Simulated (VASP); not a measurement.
# Zr3P (Pm-3m) in VASP: further runs

Zr3P is run at these levels: r2SCAN; tasks: single point, relaxation of cell and atoms.

All numbers are computed with VASP 6.6.1; they aren't measurements. Logs are shortened: lines on timing, memory, paths and dates and some standing lists are left out, and cuts for length are marked.

## (1) The cell of the first run

Symmetry: Pm-3m, No. 221, cubic system. The conventional cell has a = 4.010 Å, b = 4.010 Å, c = 4.010 Å, α = 90.00°, β = 90.00°, γ = 90.00°. Zr (site symmetry 4/mmm) has 8 Zr at 2.84 Å and 4 P at 2.84 Å within 3.7 Å. Within 3.7 Å of P (site symmetry m-3m) lie 12 Zr at 2.84 Å.

## (2) Single point, r2SCAN

Input file POSCAR:

```
Zr3P
1.0
    4.0098210526      0.0000000000      0.0000000000
    0.0000000000      4.0098210526      0.0000000000
    0.0000000000      0.0000000000      4.0098210526
Zr P
3 1
Direct
    0.0000000000      0.5000000000      0.5000000000
    0.5000000000      0.0000000000      0.5000000000
    0.5000000000      0.5000000000      0.0000000000
    0.0000000000      0.0000000000      0.0000000000
```

Input file INCAR.step1:

```
SYSTEM = Zr3P
PREC = Accurate
ENCUT = 550
ISMEAR = 0
SIGMA = 0.1
LREAL = .False.
LASPH = .True.
NELM = 120
NBANDS = 28
GGA = PE
ALGO = Normal
EDIFF = 1E-5
LWAVE = .True.
LCHARG = .False.
GGA_COMPAT = .False.
```

Input file INCAR.step2:

```
SYSTEM = Zr3P
PREC = Accurate
ENCUT = 550
EDIFF = 1E-6
ISMEAR = 0
SIGMA = 0.1
LREAL = .False.
LASPH = .True.
NELM = 120
ALGO = Normal
ISIF = 2
LWAVE = .False.
LCHARG = .False.
METAGGA = R2SCAN
LMIXTAU = .True.
NBANDS = 28
ISTART = 1
GGA_COMPAT = .False.
```

Input file KPOINTS:

```
Automatic mesh
0
Gamma
  4 4 4
  0 0 0
```

Potentials or basis: VASP PAW PBE potentials, release 64 (Zr_sv, P).

The run is started by

```
$ cat potpaw_PBE.64/Zr_sv/POTCAR potpaw_PBE.64/P/POTCAR > POTCAR
$ cp INCAR.step1 INCAR
$ mpirun -np 1 vasp_std > vasp.out
$ cp INCAR.step2 INCAR
$ mpirun -np 1 vasp_std > vasp.out
```

OUTCAR:

```text
SYSTEM = Zr3P
   PREC = Accurate
   ENCUT = 550
   EDIFF = 1E-6
   ISMEAR = 0
   LREAL = .False.
   LASPH = .True.
   NELM = 120
   ISIF = 2
   METAGGA = R2SCAN
   ISTART = 1

 ion  position               nearest neighbor table
   1  0.000  0.500  0.500-   2 2.84   3 2.84   4 2.84   3 2.84   4 2.84   2 2.84   4 2.84   4 2.84
                             2 2.84   3 2.84   3 2.84   2 2.84
   2  0.500  0.000  0.500-   1 2.84   3 2.84   4 2.84   3 2.84   4 2.84   1 2.84   3 2.84   3 2.84
                             1 2.84   4 2.84   4 2.84   1 2.84
   3  0.500  0.500  0.000-   1 2.84   2 2.84   4 2.84   1 2.84   2 2.84   2 2.84   4 2.84   2 2.84
                             1 2.84   4 2.84   1 2.84   4 2.84
   4  0.000  0.000  0.000-   1 2.84   2 2.84   3 2.84   1 2.84   2 2.84   1 2.84   3 2.84   1 2.84
                             2 2.84   3 2.84   2 2.84   3 2.84

  LATTYP: Found a simple cubic cell.
 ALAT       =     4.0098210526

  Lattice vectors:

 A1 = (   4.0098210526,   0.0000000000,   0.0000000000)
 A2 = (   0.0000000000,   4.0098210526,   0.0000000000)
 A3 = (   0.0000000000,   0.0000000000,   4.0098210526)

Analysis of symmetry for initial positions (statically):
=====================================================================
 Subroutine PRICEL returns:
 Original cell was already a primitive cell.

 Routine SETGRP: Setting up the symmetry group for a
 simple cubic supercell.

 Subroutine GETGRP returns: Found 48 space group operations
 (whereof 48 operations were pure point group operations)
 out of a pool of 48 trial point group operations.

The static configuration has the point symmetry O_h .

Analysis of symmetry for dynamics (positions and initial velocities):
=====================================================================
 Subroutine PRICEL returns:
 Original cell was already a primitive cell.

 Routine SETGRP: Setting up the symmetry group for a
 simple cubic supercell.

 Subroutine GETGRP returns: Found 48 space group operations
 (whereof 48 operations were pure point group operations)
 out of a pool of 48 trial point group operations.

The dynamic configuration has the point symmetry O_h .

 Subroutine INISYM returns: Found 48 space group operations
 (whereof 48 operations are pure point group operations),
 and found     1 'primitive' translations

----------------------------------------------------------------------------------------

                                     Primitive cell

  volume of cell :      64.4726

  direct lattice vectors                    reciprocal lattice vectors
     4.009821053  0.000000000  0.000000000     0.249387688  0.000000000  0.000000000
     0.000000000  4.009821053  0.000000000     0.000000000  0.249387688  0.000000000
     0.000000000  0.000000000  4.009821053     0.000000000  0.000000000  0.249387688

  length of vectors
     4.009821053  4.009821053  4.009821053     0.249387688  0.249387688  0.249387688

  position of ions in fractional coordinates (direct lattice)
     0.000000000  0.500000000  0.500000000
     0.500000000  0.000000000  0.500000000
     0.500000000  0.500000000  0.000000000
     0.000000000  0.000000000  0.000000000

  ion indices of the primitive-cell ions
   primitive index   ion index
                 1           1
                 2           2
                 3           3
                 4           4

----------------------------------------------------------------------------------------

 KPOINTS: Automatic mesh

Automatic generation of k-mesh.
 Grid dimensions read from file:
 generate k-points for:    4    4    4

 Generating k-lattice:

  Cartesian coordinates                     Fractional coordinates (reciprocal lattice)
     0.062346922  0.000000000  0.000000000     0.250000000  0.000000000  0.000000000
     0.000000000  0.062346922  0.000000000     0.000000000  0.250000000  0.000000000
     0.000000000  0.000000000  0.062346922     0.000000000  0.000000000  0.250000000

  Length of vectors
     0.062346922  0.062346922  0.062346922

  Shift w.r.t. Gamma in fractional coordinates (k-lattice)
     0.000000000  0.000000000  0.000000000

 Subroutine IBZKPT returns following result:
 ===========================================

 Found     10 irreducible k-points:

 Following reciprocal coordinates:
            Coordinates               Weight
  0.000000  0.000000  0.000000      1.000000
  0.250000  0.000000  0.000000      6.000000
  0.500000  0.000000  0.000000      3.000000
  0.250000  0.250000  0.000000     12.000000
  0.500000  0.250000  0.000000     12.000000
  0.500000  0.500000  0.000000      3.000000
  0.250000  0.250000  0.250000      8.000000
  0.500000  0.250000  0.250000     12.000000
  0.500000  0.500000  0.250000      6.000000
  0.500000  0.500000  0.500000      1.000000
   k-points           NKPTS =     10   k-points in BZ     NKDIM =     10   number of bands    NBANDS=     28
   number of dos      NEDOS =    301   number of ions     NIONS =      4
   total plane-waves  NPLWV =  32768
   dimension x,y,z NGX =    32 NGY =   32 NGZ =   32
   dimension x,y,z NGXF=    64 NGYF=   64 NGZF=   64
   ions per type =               3   1
   NGX,Y,Z   is equivalent  to a cutoff of  13.27, 13.27, 13.27 a.u.
   NGXF,Y,Z  is equivalent  to a cutoff of  26.53, 26.53, 26.53 a.u.
 SYSTEM =  Zr3P
   PREC   = accura    normal or accurate (medium, high low for compatibility)
   ISTART =      1    job   : 0-new  1-cont  2-samecut
   ICHARG =      0    charge: 1-file 2-atom 10-const
   ISPIN  =      1    spin polarized calculation?
   LNONCOLLINEAR =      F non collinear calculations
   LSORBIT =      F    spin-orbit coupling
   LASPH  =      T    aspherical Exc in radial PAW
   ENCUT  =  550.0 eV  40.42 Ry    6.36 a.u.   7.67  7.67  7.67*2*pi/ulx,y,z
   NELM   =    120;   NELMIN=  2; NELMDL=  0     # of ELM steps
   EDIFF  = 0.1E-05   stopping-criterion for ELM
   LREAL  =      F    real-space projection
[... 7 lines left out ...]
   TEBEG  =    0.0;   TEEND  =   0.0 temperature during run
   PSTRESS=    0.0 pullay stress
   NELECT =      41.0000    total number of electrons
   NUPDOWN=      -1.0000    fix difference up-down
   EMIN   =  10.00;   EMAX   =-10.00  energy-range for DOS
   EFERMI =   0.00;   METHOD = LEGACY
   ISMEAR =     0;   SIGMA  =   0.10  broadening in eV -4-tet -1-fermi 0-gaus
   EFERMI_NEDOS =   21; number of points for ismear=-14 and -15
   IALGO  =     38    algorithm
   IMIX   =      4    mixing-type and parameters
     AMIX     =   0.40;   BMIX     =  1.00
     AMIX_MAG =   1.60;   BMIX_MAG =  1.00
  volume/ion in A,a.u.               =      16.12       108.77
  Fermi-wavevector in a.u.,A,eV,Ry     =   1.407811  2.660378 26.965832  1.981933
  Thomas-Fermi vector in A             =   2.530033
   LORBIT       =      0    0 simple, 1 ext, 2 COOP (PROOUT), +10 PAW based schemes
   METAGGA = R2SCAN    functional components
   LHFCALC =     F    Hartree Fock is set to
   AEXX    =    0.0000 exact exchange contribution
   IVDW    =     0    specifies the selected vdW correction
   LEPSILON=     F    determine dielectric tensor
   LRPA    =     F    only Hartree local field effects (RPA)
 non-spin polarized calculation
 Gauss-broadening in eV      SIGMA  =   0.10
  energy-cutoff  :      550.00
  volume of cell :       64.47
 maximum number of plane-waves:      1924
 NGX is ok and might be reduce to    32
   NGX = 15   NGY = 15   NGZ = 15

 number of electron      40.9999999 magnetization

 Free energy of the ion-electron system (eV)
  ---------------------------------------------------
  ext. energy  EPLUGINS =         0.00000000
  ---------------------------------------------------
  free energy    TOTEN  =       -78.26254328 eV

  energy without entropy =      -78.24880447  energy(sigma->0) =      -78.25567388

 E-fermi :  12.6876     XC(G=0): -13.3644

 val. band max:       12.4558419844   @ k =   0.2500   0.2500   0.0000
 cond. band min:      12.7479006366   @ k =   0.2500   0.2500   0.0000
 fundamental gap:      0.2920586522
 Fermi energy:        12.6875721426

 k-point     1 :       0.0000    0.0000    0.0000
  band No.  band energies     occupation
      1     -37.5912      2.00000
      2     -36.9689      2.00000
      3     -36.9689      2.00000
      4     -15.7777      2.00000
      5     -15.7777      2.00000
      6     -15.7777      2.00000
[... 20 lines left out ...]
     27      18.5847      0.00000
     28      18.5847      0.00000

 k-point     2 :       0.2500    0.0000    0.0000
  band No.  band energies     occupation
      1     -37.5139      2.00000
      2     -37.0502      2.00000
      3     -36.9671      2.00000
      4     -15.6263      2.00000
      5     -15.6263      2.00000
      6     -15.5586      2.00000
[... 20 lines left out ...]
     27      17.3151      0.00000
     28      18.0523      0.00000

 k-point     3 :       0.5000    0.0000    0.0000
  band No.  band energies     occupation
      1     -37.3874      2.00000
      2     -37.1806      2.00000
      3     -36.9654      2.00000
      4     -15.4071      2.00000
      5     -15.4071      2.00000
      6     -15.0895      2.00000
[... 20 lines left out ...]
     27      15.8681      0.00000
     28      16.3136      0.00000

 k-point     4 :       0.2500    0.2500    0.0000
  band No.  band energies     occupation
      1     -37.4444      2.00000
      2     -37.0734      2.00000
      3     -37.0131      2.00000
      4     -15.7441      2.00000
      5     -15.4677      2.00000
      6     -15.2048      2.00000
[... 144 lines left out ...]
     27      16.2864      0.00000
     28      16.6914      0.00000

 k-point     9 :       0.5000    0.5000    0.2500
  band No.  band energies     occupation
      1     -37.1735      2.00000
      2     -37.1727      2.00000
      3     -37.1727      2.00000
      4     -16.1154      2.00000
      5     -15.7133      2.00000
      6     -15.4389      2.00000
[... 20 lines left out ...]
     27      15.8355      0.00000
     28      16.4972      0.00000

 k-point    10 :       0.5000    0.5000    0.5000
  band No.  band energies     occupation
      1     -37.1702      2.00000
      2     -37.1702      2.00000
      3     -37.1702      2.00000
      4     -16.4185      2.00000
      5     -15.6956      2.00000
      6     -15.6956      2.00000
[... 20 lines left out ...]
     27      16.0416      0.00000
     28      16.3681      0.00000

------------------------ aborting loop because EDIFF is reached ----------------------------------------

  FORCE on cell =-STRESS in cart. coord.  units (eV):
  Direction    XX          YY          ZZ          XY          YZ          ZX
  --------------------------------------------------------------------------------------
  -------------------------------------------------------------------------------------
  Total       11.3328676     11.3328676     11.3328676      0.0000000      0.0000000      0.0000000
  in kB      281.6277355    281.6277355    281.6277355      0.0000000      0.0000000      0.0000000
  external PRESSURE =     281.6277355 kB  Pullay stress =       0.0000000 kB

 VOLUME and BASIS-vectors are now :
 -----------------------------------------------------------------------------
  energy-cutoff  :      550.00
  volume of cell :       64.47
      direct lattice vectors                 reciprocal lattice vectors
     4.009821053  0.000000000  0.000000000     0.249387688  0.000000000  0.000000000
     0.000000000  4.009821053  0.000000000     0.000000000  0.249387688  0.000000000
     0.000000000  0.000000000  4.009821053     0.000000000  0.000000000  0.249387688

 POSITION                                       TOTAL-FORCE (eV/Angst)
 -----------------------------------------------------------------------------------
      0.00000      2.00491      2.00491         0.000000      0.000000      0.000000
      2.00491      0.00000      2.00491         0.000000      0.000000      0.000000
      2.00491      2.00491      0.00000         0.000000      0.000000      0.000000
      0.00000      0.00000      0.00000         0.000000      0.000000      0.000000
 -----------------------------------------------------------------------------------
    total drift:                                0.000000     -0.000000     -0.000000

  FREE ENERGIE OF THE ION-ELECTRON SYSTEM (eV)
  ---------------------------------------------------
  free  energy   TOTEN  =       -78.2625432835 eV

  energy  without entropy=      -78.2488044696  energy(sigma->0) =      -78.25567388
```

It took 31 s on 1 thread of Intel Xeon 6975P-C (Granite Rapids), shared host; peak memory 0.18 GiB.

Results:

```
Free energy : -78.2625 eV
Pressure    : 28.2 GPa
```

Caveat: the k points lie up to 0.39 Å⁻¹ apart; the PAW data sets were made with another functional, which shifts forces and pressure a little.

[end of part 1 of 2]
